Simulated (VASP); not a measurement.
# Harmonic vibrations of a molecule for 8 molecules with oxygen

PBE, harmonic vibrations, VASP 6.6.1. k mesh: 1 × 1 × 1. Cutoff, mesh and other numerical settings are chosen for each system.

| System | SMILES | Zero-point energy (eV) | Vibrational entropy at 298 K (meV/K) |
|---|---|---|---|
| H₂O | O | 0.568 | 0.000 |
| BH₃O | BO | 0.936 | 0.026 |
| BH₃O₂ | OBO | 1.125 | 0.103 |
| C₂H₂O | C=C=O | 0.831 | 0.099 |
| C₃H₂O | C#CC=O | ? | ? |
| C₂H₄O₂ | O=CCO | 1.606 | 0.226 |
| C₂H₄O | C1CO1 | 1.516 | 0.040 |
| CH₄O | CO | 1.353 | 0.080 |

What does the same calculation give for C₃H₂O?

## Answer

Zero-point energy (eV): 0.974; Vibrational entropy at 298 K (meV/K): 0.228.

## Input for BH₃O₂

INCAR.step1:
```
ALGO = Normal ; EDIFF = 1E-8
EDIFFG = -0.002 ; ENCUT = 400
IBRION = 2 ; ISIF = 2
ISMEAR = 0 ; ISYM = 0
LASPH = True ; LCHARG = False
LREAL = False ; LWAVE = False
NELM = 100 ; NSW = 60
POTIM = 0.5 ; PREC = Accurate
SIGMA = 0.01
```

INCAR.step2, as INCAR.step1 but for:
```
- EDIFFG = -0.002
- IBRION = 2
- ISIF = 2
- NSW = 60
- POTIM = 0.5
+ IBRION = 5
+ NFREE = 2
+ NSW = 1
+ POTIM = 0.015
```

KPOINTS:
```
k-points
0
Gamma
  1 1 1
```

POSCAR.step1:
```
BH3O2
1.0
   12.0000000000      0.0000000000      0.0000000000
    0.0000000000     11.0000000000      0.0000000000
    0.0000000000      0.0000000000     12.0000000000
O B H
2 1 3
Direct
    0.4051291700      0.4523590900      0.4784250000
    0.5515291700      0.4951500000      0.5971166700
    0.5072708300      0.5025954500      0.4933333300
    0.3785875000      0.4606318200      0.4035250000
    0.5562958300      0.5514590900      0.4180666700
    0.6235791700      0.5322318200      0.6021416700
```

Commands (each step's output is kept before the next begins):
```
cat potpaw_PBE.64/O/POTCAR potpaw_PBE.64/B/POTCAR potpaw_PBE.64/H/POTCAR > POTCAR
cp INCAR.step1 INCAR
cp POSCAR.step1 POSCAR
mpirun -np 4 vasp_gam > vasp.out
cp CONTCAR POSCAR
cp INCAR.step2 INCAR
mpirun -np 4 vasp_gam > vasp.out
```

Time and hardware: 8 timed runs behind this (inputs of 3 to 8 atoms) needed 7 to 36 min of wall time each (median 18 min), on 4 MPI ranks of various AMD EPYC and Intel Xeon processors. The hosts were shared with other jobs.
